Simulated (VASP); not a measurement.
Level of theory: PBEsol GGA, VASP's PBE PAW potentials (set 64) (plane waves; VASP). Each cell was relaxed at this level, without spin-orbit coupling.

Q: Which of these comes out without a gap?
(A) ZnSe, F-43m (216)
(B) BeS, F-43m (216)
(C) ZnS, F-43m (216)
(D) TaC, Fm-3m (225)

A: D, TaC, Fm-3m (225). The others have gaps of 2.91 eV (BeS, F-43m (216)), 2.09 eV (ZnS, F-43m (216)), 1.24 eV (ZnSe, F-43m (216)).
